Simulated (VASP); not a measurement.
Ge (diamond) is relaxed at rising pressure, each step from the one before. Symmetry mostly holds the structure type, and other phases were not tried. The mesh follows the cell, and a change of mesh leaves a small step in the series.

Here is the system:

Ge is modelled in the cubic space group Fd-3m, origin choice 1 (No. 227), the diamond structure, Pearson symbol cF8. Cell: a = b = c = 5.6222 Å, α = β = γ = 90.00°. Ge on 8a sees 4 Ge at 2.434 Å (tetrahedral). (Neighbours: up to the widest gap in distance over summed covalent radii, below 1.35, at either atom.)
(The calculation used a cell of 2 atoms; values per cell refer to that cell.)

These are LDA (Ceperley-Alder, Perdew-Zunger), VASP's LDA PAW potentials (set 64) (plane waves; VASP) values and carry that method's errors. Numerical set-up: 500 eV cut-off, Γ-centred meshes as listed, first-order Methfessel-Paxton smearing of 0.10 eV at 0 and 45 GPa and Gaussian smearing of 0.05 eV at the pressures between, potentials Ge_d.

| P (GPa) | V (Å³/atom) | H − H(0) (eV/atom) | space group | k-mesh |
|---|---|---|---|---|
| 0 | 22.21 | 0.000 | Fd-3m | 11×11×11 |
| 5 | 20.96 | 0.678 | Fd-3m | 8×8×8 |
| 10 | 19.99 | 1.316 | Fd-3m | 8×8×8 |
| 20 | ___ | ___ | Fd-3m | 9×9×9 |
| 30 | ___ | ___ | Fd-3m | 9×9×9 |
| 45 | 16.38 | 5.224 | Fd-3m | 12×12×12 |

What belongs in the gaps?

- 30, V (Å³/atom): 17.54
- 30, H − H(0) (eV/atom): 3.640
- 20, V (Å³/atom): 18.56
- 20, H − H(0) (eV/atom): 2.514

Pressures at which the relaxation failed are left out.

The compound is Ge in the diamond structure.
